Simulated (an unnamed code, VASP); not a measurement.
# Cross-check of AlGaN2 between VASP and the unnamed code, part 2 of 3

One calculation is typed for both programs; each brings its own data sets. How far apart do they land? The cell is generated by rule, not measured, and may not be a known phase. The cell is taken from a series of runs on this material, whose earlier steps may have relaxed, scaled, displaced or heated it; both programs get it as it stands.

VASP 6.6.1 and the unnamed code.

So far: The starting structure; VASP: relaxation of cell and atoms, PBEsol, pair 1.

The structure was built from a prototype and need not be the compound's stable phase.

## Step 3: unnamed code: relaxation of cell and atoms, PBEsol, pair 1

Level of this step: the unnamed code beside VASP: Kohn-Sham DFT, plane waves, PBEsol (unnamed code).

The unnamed code runs on its PAW soft_1 files.

The same cell, functional and mesh now go to the unnamed code, which takes its cutoff from its data sets.

Contents of input.yaml:

```yaml
crystal:
  lattice:
    - [3.1481219078, 0.0, 0.0]
    - [-1.5740609539, 2.7263535463, 0.0]
    - [0.0, 0.0, 25.4409457433]
  atoms:
    - { symbol: Ga, position: [0.3333333333, 0.6666666667, -0.0047409628] }
    - { symbol: "N", position: [0.3333333333, 0.6666666667, 0.0722218887] }
    - { symbol: Ga, position: [0.6666666667, 0.3333333333, 0.0975969821] }
    - { symbol: "N", position: [0.6666666667, 0.3333333333, 0.1745923799] }
    - { symbol: Ga, position: [0.3333333333, 0.6666666667, 0.1999778527] }
    - { symbol: "N", position: [0.3333333333, 0.6666666667, 0.2769751915] }
    - { symbol: Ga, position: [0.6666666667, 0.3333333333, 0.3023505107] }
    - { symbol: "N", position: [0.6666666667, 0.3333333333, 0.3793431575] }
    - { symbol: Ga, position: [0.3333333333, 0.6666666667, 0.4048483506] }
    - { symbol: "N", position: [0.3333333333, 0.6666666667, 0.4820387561] }
    - { symbol: Al, position: [0.6666666667, 0.3333333333, 0.5046443468] }
    - { symbol: "N", position: [0.6666666667, 0.3333333333, 0.5792738442] }
    - { symbol: Al, position: [0.3333333333, 0.6666666667, 0.602252783] }
    - { symbol: "N", position: [0.3333333333, 0.6666666667, 0.6768329023] }
    - { symbol: Al, position: [0.6666666667, 0.3333333333, 0.6998008574] }
    - { symbol: "N", position: [0.6666666667, 0.3333333333, 0.7743796311] }
    - { symbol: Al, position: [0.3333333333, 0.6666666667, 0.7973546668] }
    - { symbol: "N", position: [0.3333333333, 0.6666666667, 0.871937059] }
    - { symbol: Al, position: [0.6666666667, 0.3333333333, 0.894834902] }
    - { symbol: "N", position: [0.6666666667, 0.3333333333, 0.9694849005] }
kpoints:
  mp_grid: { grid: [9, 9, 2] }
hamiltonian:
  xc: pbesol
  pseudopotentials: { kind: paw, paw: { folder: soft_1 }, xc_functional: pbe }
scf:
  occupations: { method: fixed }
output:
  forces: true
  stress: true
  eigenvalues: true
relax:
  adjacent_minimum: "off"
  f_tol: 0.001
  max_steps: 60
  cell: { stress_tol: 0.01 }
```

Run with:

```
dft run input.yaml --threads 8 --pin off --max-ram 20480MiB --backend cpu --events-out ev --progress --plain --runs-dir out
```

Numbers of over 12 decimals in the logs are rounded to 6 here.

Log:

```text
Engine: dft, aarch64-unknown-linux-gnu
Pseudopotentials: kind: paw
Pseudopotential: Ga, paw, valence charge 13, recommended cutoff 420 eV (normal), soft_1/Ga.paw
Pseudopotential: N, paw, valence charge 5, recommended cutoff 420 eV (normal), soft_1/N.paw
Pseudopotential: Al, paw, valence charge 3, recommended cutoff 420 eV (normal), soft_1/Al.paw
Functional definition: PBEsol
  exchange = pbesol_x
  correlation = pbesol_c
Crystal: 20 atoms, lattice volume = 218.357 Å³
Basis set: ecut = 420 eV, 4213 PW (Γ), exchange–correlation on 48×48×360 points (8 copies of the dense FFT grid, shifted against one another)
Bands: 85, of which v1, the nominal top of the filled ones, is band 65 counted from 1 (64 counted from 0)
Symmetry: 6 space group operations
Space group: P3m1 (ITA 156), of the structure as read, at distance tolerance 6.0e-5 Å
k-points: 24 of 162 (time reversal used)
Non-local potential: Ga, projectors of the file, l = 0: 2, l = 1: 2, l = 2: 3, l = 3: 1
Non-local potential: N, projectors of the file, l = 0: 2, l = 1: 2, l = 2: 1
Non-local potential: Al, projectors of the file, l = 0: 2, l = 1: 2, l = 2: 1
PAW form: soft (Blöchl's): semilocal exchange-correlation on the pseudo side does not see the compensation charge
PAW frozen core: Ga, regenerated for the run's functional, and the local potential with it (the file was generated under x = pbe(κ = 0.804, μ = 0.219515), c = pbe(β = 0.066725))
PAW frozen core: N, regenerated for the run's functional, and the local potential with it (the file was generated under x = pbe(κ = 0.804, μ = 0.219515), c = pbe(β = 0.066725))
PAW frozen core: Al, regenerated for the run's functional, and the local potential with it (the file was generated under x = pbe(κ = 0.804, μ = 0.219515), c = pbe(β = 0.066725))
PAW one-centre angular grid: Ga, 590 points (default); XC on 64 Gauss nodes
PAW one-centre angular grid: N, 110 points (default); XC on 64 Gauss nodes
PAW one-centre angular grid: Al, 110 points (default); XC on 64 Gauss nodes
Initial density: superposition of atomic densities (chi_scale 0.1, normalization cell, long waves of neutral atoms (reshape's long-wave potential 7.74 eV rms, cloud 1.93 Å wide))
Initial wavefunctions: pseudopotential atomic-orbital guess
Functional: x = pbesol(κ = 0.804, μ = 0.123457), c = pbesol(β = 0.046)
SCF iter   1: F=—  HF=-25153.309241 eV  |F-HF|=—  |Δ(HF+E_count)|=         —  Δρ=1.19e-1  dr2=3.06e1  ethr=3.10e-3  ⟨swp⟩=4.3  Hψ=6422  notcnv=0  defer=372
preconditioner: auto → Resta (q_TF=auto, 2.502 Å⁻¹)  ε∞=4.1  [insulator: Δε(μ)=3.006 eV  Ē_g=16.250 eV  n_scr=62 (ndim 8)  ℏωp=28.7 eV  f_vac=0.000  ε∞_Penn≈4.1]
SCF iter   2: F=—  HF=-25144.806541 eV  |F-HF|=—  |Δ(HF+E_count)|=    8.50e0  Δρ=4.65e-2  dr2=2.73e0  ethr=3.10e-3  ⟨swp⟩=2.6  Hψ=4083  notcnv=0  defer=411
SCF iter   3: F=—  HF=-25144.094666 eV  |F-HF|=—  |Δ(HF+E_count)|=   7.12e-1  Δρ=1.99e-2  dr2=5.88e-1  ethr=2.10e-3  ⟨swp⟩=1.9  Hψ=2033  notcnv=0  defer=425
SCF iter   4: F=—  HF=-25143.954854 eV  |F-HF|=—  |Δ(HF+E_count)|=   1.40e-1  Δρ=2.66e-3  dr2=1.23e-2  ethr=4.52e-4  ⟨swp⟩=3.0  Hψ=3635  notcnv=0  defer=427
SCF iter   5: F=—  HF=-25143.963204 eV  |F-HF|=—  |Δ(HF+E_count)|=   8.35e-3  Δρ=2.03e-3  dr2=5.58e-3  ethr=9.46e-6  ⟨swp⟩=2.6  Hψ=3337  notcnv=0  defer=432
SCF iter   6: F=—  HF=-25143.960722 eV  |F-HF|=—  |Δ(HF+E_count)|=   2.48e-3  Δρ=3.24e-4  dr2=2.05e-4  ethr=4.29e-6  ⟨swp⟩=2.0  Hψ=3314  notcnv=0  defer=432
SCF iter   7: F=—  HF=-25143.960691 eV  |F-HF|=—  |Δ(HF+E_count)|=   3.12e-5  Δρ=1.21e-4  dr2=2.68e-5  ethr=1.57e-7  ⟨swp⟩=2.0  Hψ=3274  notcnv=0  defer=388
SCF iter   8: F=—  HF=-25143.960666 eV  |F-HF|=—  |Δ(HF+E_count)|=   2.51e-5  Δρ=7.85e-5  dr2=1.23e-5  ethr=2.06e-8  ⟨swp⟩=2.0  Hψ=3598  notcnv=0  defer=327
SCF iter   9: F=—  HF=-25143.960666 eV  |F-HF|=—  |Δ(HF+E_count)|=   4.03e-7  Δρ=1.86e-5  dr2=6.60e-7  ethr=9.43e-9  ⟨swp⟩=2.0  Hψ=3216  notcnv=0  defer=327
SCF iter  10: F=—  HF=-25143.960666 eV  |F-HF|=—  |Δ(HF+E_count)|=   2.05e-7  Δρ=9.54e-6  dr2=1.76e-7  ethr=7.69e-11  ⟨swp⟩=14.3  Hψ=11448  notcnv=0
SCF iter  11: F=-25143.960666 eV  HF=-25143.960666 eV  |F-HF|=6.03e-9  |Δ(HF+E_count)|=   2.57e-8  Δρ=1.84e-6  dr2=4.99e-9  ethr=7.69e-11  ⟨swp⟩=4.0  Hψ=6003  notcnv=0
SCF 1 converged in 11 iterations: F = -25143.960666 eV  dr2 = 4.99e-9
  greatest PAW one-centre occupation: 0.996 electrons in one spin orbital (limit 2), on the Ga atom at site 0 (counted from 0), in its partial waves of l = 2
relax step   1: F+E_penalty+E_count = -25143.96066641 eV  Δ(F+E_penalty+E_count) = +0.000e0 eV  max|allowed force component| = 3.999e-4 eV/Å  Δτ_max = 0.0000 Å  P = -0.005 GPa  Ω = 218.357 Å³  (11 SCF iters, dr2 threshold 1.00e-7 eV, accepted)
Initial density: handed on by an earlier stage of this run
[...]
SCF iter   4: F=—  HF=-25143.960666 eV  |F-HF|=—  |Δ(HF+E_count)|=   1.10e-9  Δρ=3.80e-7  dr2=2.74e-10  ethr=1.00e-12  ⟨swp⟩=2.0  Hψ=3211  notcnv=0  defer=385
SCF iter   5: F=—  HF=-25143.960666 eV  |F-HF|=—  |Δ(HF+E_count)|=  4.37e-11  Δρ=1.60e-7  dr2=4.27e-11  ethr=1.00e-12  ⟨swp⟩=2.2  Hψ=2635  notcnv=0  defer=385
SCF iter   6: F=-25143.960666 eV  HF=-25143.960666 eV  |F-HF|=3.64e-12  |Δ(HF+E_count)|=  1.09e-11  Δρ=6.84e-8  dr2=7.11e-12  ethr=1.00e-12  ⟨swp⟩=13.7  Hψ=13056  notcnv=0
SCF 2 converged in 6 iterations: F = -25143.960666 eV  dr2 = 7.11e-12
relax step   2: F+E_penalty+E_count = -25143.96066641 eV  Δ(F+E_penalty+E_count) = -2.416e-9 eV  max|allowed force component| = 3.859e-4 eV/Å  Δτ_max = 0.0000 Å  P = -0.005 GPa  Ω = 218.357 Å³  stress off target by 7.33e-3 GPa  SCF on the basis re-selected at this cell (its energy is not comparable with the rows above)  (6 SCF iters)
basis re-selected at this cell: Δ(F+E_penalty+E_count) = -2.416e-9 eV, ΔP = +0.000 GPa vs the last step (what re-selecting the basis moved, of the pressure what is left beyond the Pulay correction that the steps carried, after the strain that the cell walked since its last selection, with what the two solves' SCF thresholds leave and, on support functions, any second-order correction that the steps lacked; it is no m [...]
SCF converged after 6 iterations
Free energy (F): -25143.960666 eV
Harris-Foulkes:  -25143.960666 eV  (|F-HF|=3.64e-12)
Internal energy: -25143.960666 eV  (E = F + TS)
E sigma→0 (E₀):  -25143.960666 eV
Fermi energy:    8.754582 eV
--- Per-component energies (eV) ---
  E_band       = -4.535893
  E_kinetic    = 1982.322136
  E_local      = -33576.769514  (includes V_loc(G=0)·N_el)
  E_nonlocal   = -44.940808
  E_hartree    = 17560.639957
  E_xc         = -1096.710007
  E_vxc        = -1186.109208  (∫ρ·V_xc dr)
  E_paw        = -13302.582330  (= ΣΔE_a)
  E_vpaw       = -2300.326128  (= ΣTr[D̂ρ^β])
  E_aug_tail   = 0.007675  (compensation charges beyond the density's cutoff)
  E_ewald      = 3329.380645
  E_core_change = 4.691579  (= ΣΔE_core)
  E_smearing   = -0.000000  (= −TS)
  E_closure    = 0.000000  (closes the sum)
  Σ components = -25143.960666   (vs F -25143.960666, Δ=0.00e0)
--- Forces (eV/Å), atoms counted from 1 ---
  atom   1  Ga    -0.00000000    -0.00000000    -0.00009395
  atom   2  N      0.00000000     0.00000000    -0.00005052
  atom   3  Ga     0.00000000     0.00000000    -0.00021738
  atom   4  N      0.00000000    -0.00000000     0.00009056
  atom   5  Ga     0.00000000    -0.00000000    -0.00012673
  atom   6  N      0.00000000     0.00000000     0.00007395
  atom   7  Ga     0.00000000     0.00000000    -0.00003444
  atom   8  N      0.00000000    -0.00000000     0.00008930
  atom   9  Ga     0.00000000    -0.00000000    -0.00038636
  atom  10  N      0.00000000     0.00000000     0.00007086
  atom  11  Al     0.00000000    -0.00000000     0.00034033
  atom  12  N      0.00000000     0.00000000     0.00004763
  atom  13  Al     0.00000000     0.00000000     0.00003411
  atom  14  N      0.00000000    -0.00000000     0.00007004
  atom  15  Al     0.00000000    -0.00000000    -0.00006899
  atom  16  N     -0.00000000     0.00000000     0.00005237
  atom  17  Al     0.00000000     0.00000000    -0.00005183
  atom  18  N      0.00000000     0.00000000    -0.00006294
  atom  19  Al     0.00000000    -0.00000000     0.00028189
  atom  20  N      0.00000000    -0.00000000    -0.00006716
  max |Σ_I F_I| component: 9.25e-6 eV/Å
--- Stress (GPa, compression-positive) ---
       -0.007331       0.000000      -0.000000
        0.000000      -0.007331      -0.000000
       -0.000000      -0.000000      -0.000055
  P = ⅓ Tr σ = -0.0049 GPa (-0.049 kbar)
--- Band table (eV; the first three rows and the last of 24) ---
  k-point 0: bands = [... 61 lower, 8.4953, 8.4953, 8.7546, 8.7546, 11.0171, 11.9327, 12.3314, 12.9937, ... 16 higher]
  k-point 1: bands = [... 61 lower, 8.4953, 8.4953, 8.7545, 8.7545, 11.0664, 11.7794, 12.6759, 12.6889, ... 16 higher]
  k-point 2: bands = [... 61 lower, 8.1894, 8.3429, 8.3610, 8.6205, 11.7501, 12.4677, 12.9080, 13.5226, ... 16 higher]
  k-point 23: bands = [... 61 lower, 6.7473, 6.7671, 7.2809, 7.3177, 13.2515, 13.6076, 14.3596, 14.4974, ... 16 higher]
--- Relaxed structure (1 steps of the walk, 1 accepted, 1 SCFs on fresh bases) ---
  F+E_penalty+E_count = -25143.96066641 eV   max|allowed force component| = 3.859e-4 eV/Å   (the final SCF, on the basis selected at the relaxed cell)
  cell:  # Å, volume = 218.3569 Å³
    - [3.148122, 0.0, 0.0]
    - [-1.574061, 2.726354, 0.0]
    - [0.0, 0.0, 25.4409457433]
  atoms:
    - { symbol: Ga, position: [0.333333, 0.666667, -0.0047409628] }
    - { symbol: N, position: [0.333333, 0.666667, 0.0722218887] }
    - { symbol: Ga, position: [0.666667, 0.333333, 0.0975969821] }
    - { symbol: N, position: [0.666667, 0.333333, 0.174592] }
    - { symbol: Ga, position: [0.333333, 0.666667, 0.1999778527] }
    - { symbol: N, position: [0.333333, 0.666667, 0.2769751915] }
    - { symbol: Ga, position: [0.666667, 0.333333, 0.3023505107] }
    - { symbol: N, position: [0.666667, 0.333333, 0.3793431575] }
    - { symbol: Ga, position: [0.333333, 0.666667, 0.4048483506] }
    - { symbol: N, position: [0.333333, 0.666667, 0.4820387561] }
    - { symbol: Al, position: [0.666667, 0.333333, 0.5046443468] }
    - { symbol: N, position: [0.666667, 0.333333, 0.5792738442] }
    - { symbol: Al, position: [0.333333, 0.666667, 0.602252783] }
    - { symbol: N, position: [0.333333, 0.666667, 0.6768329023] }
    - { symbol: Al, position: [0.666667, 0.333333, 0.6998008574] }
    - { symbol: N, position: [0.666667, 0.333333, 0.7743796311] }
    - { symbol: Al, position: [0.333333, 0.666667, 0.797355] }
    - { symbol: N, position: [0.333333, 0.666667, 0.871937059] }
    - { symbol: Al, position: [0.666667, 0.333333, 0.894835] }
    - { symbol: N, position: [0.666667, 0.333333, 0.969485] }
```

Run time: 16 s. Hardware: 8 threads of Arm Neoverse V2, shared host; peak memory 1.2 GiB.

## Step 4: Differences

Known differences besides the potentials themselves: fixed occupations in the unnamed code, narrow Gaussian smearing in VASP; the cutoff is 420 eV in the unnamed code and 600 eV in VASP; the unnamed code makes its cores anew for this functional, VASP keeps those of its PBE data sets; the unnamed code adds a Pulay correction to the stress that steers its cell, VASP none. Total energies have different zeros and are not compared.

Both answers:

| quantity | unnamed code | VASP | difference |
| --- | --- | --- | --- |
| volume (Å³) | 218.36 | 218.04 | +0.15 % |
| edge a after relaxation, in the typed setting (Å) | 3.148 | 3.147 | +0.05 % |
| edge c after relaxation, in the typed setting (Å) | 25.441 | 25.430 | +0.04 % |

## Step 5: unnamed code: relaxation of cell and atoms, PBEsol, pair 2

The relaxed volume is the usual yardstick between codes: in a stiff, nearly cubic crystal its relative difference is about their pressure difference at one cell divided by the bulk modulus.

The cell is taken from a series of runs on this material, whose earlier steps may have relaxed, scaled, displaced or heated it; both programs get it as it stands.

Contents of input.yaml:

```yaml
crystal:
  lattice:
    - [3.15, 0.0, 0.0]
    - [-1.575, 2.72798, 0.0]
    - [0.0, 0.0, 25.425]
  atoms:
    - { symbol: Ga, position: [0.333333, 0.666667, 0.0] }
    - { symbol: "N", position: [0.333333, 0.666667, 0.0756] }
    - { symbol: Ga, position: [0.666667, 0.333333, 0.1] }
    - { symbol: "N", position: [0.666667, 0.333333, 0.1756] }
    - { symbol: Ga, position: [0.333333, 0.666667, 0.2] }
    - { symbol: "N", position: [0.333333, 0.666667, 0.2756] }
    - { symbol: Ga, position: [0.666667, 0.333333, 0.3] }
    - { symbol: "N", position: [0.666667, 0.333333, 0.3756] }
    - { symbol: Ga, position: [0.333333, 0.666667, 0.4] }
    - { symbol: "N", position: [0.333333, 0.666667, 0.4756] }
    - { symbol: Al, position: [0.666667, 0.333333, 0.5] }
    - { symbol: "N", position: [0.666667, 0.333333, 0.5756] }
    - { symbol: Al, position: [0.333333, 0.666667, 0.6] }
    - { symbol: "N", position: [0.333333, 0.666667, 0.6756] }
    - { symbol: Al, position: [0.666667, 0.333333, 0.7] }
    - { symbol: "N", position: [0.666667, 0.333333, 0.7756] }
    - { symbol: Al, position: [0.333333, 0.666667, 0.8] }
    - { symbol: "N", position: [0.333333, 0.666667, 0.8756] }
    - { symbol: Al, position: [0.666667, 0.333333, 0.9] }
    - { symbol: "N", position: [0.666667, 0.333333, 0.9756] }
kpoints:
  mp_grid: { grid: [9, 9, 2] }
hamiltonian:
  xc: pbesol
  pseudopotentials: { kind: paw, paw: { folder: soft_1 }, xc_functional: pbe }
scf:
  occupations: { method: gaussian, width: 0.02 }
output:
  forces: true
  stress: true
  eigenvalues: true
relax:
  adjacent_minimum: "off"
  f_tol: 0.004
  max_steps: 80
  cell: { stress_tol: 0.04 }
```

Log:

```text
[...]
- { symbol: Al, position: [0.333333, 0.666667, 0.602253] }
    - { symbol: N, position: [0.333333, 0.666667, 0.676833] }
    - { symbol: Al, position: [0.666667, 0.333333, 0.699801] }
    - { symbol: N, position: [0.666667, 0.333333, 0.774380] }
    - { symbol: Al, position: [0.333333, 0.666667, 0.797355] }
    - { symbol: N, position: [0.333333, 0.666667, 0.871937] }
    - { symbol: Al, position: [0.666667, 0.333333, 0.894835] }
    - { symbol: N, position: [0.666667, 0.333333, 0.969485] }
[key lines of the parts left out:]
SCF converged after 8 iterations
Free energy (F): -25143.960666 eV
Fermi energy:    9.885933 eV
P = ⅓ Tr σ = -0.0049 GPa (-0.049 kbar)
```

The job ended after 58 s (8 threads of Arm Neoverse V2, shared host; peak memory 1.2 GiB).

(Part 2 of 3 ends here.)

[Lines on the potential files, build, host, timing and source positions are cut from VASP's logs without a mark.]

[Logs are printed without paths, hosts, clocks, repeated set-up lines and the standing remarks that a program may print on its own settings, such as how far it seeks lower states.]

[Hosts, paths, dates, database ids (printed as entryN), source tags and the programs' standing remarks are cut or masked in the printed files.]

[VASP runs that did not converge can be left out without a line of their own.]
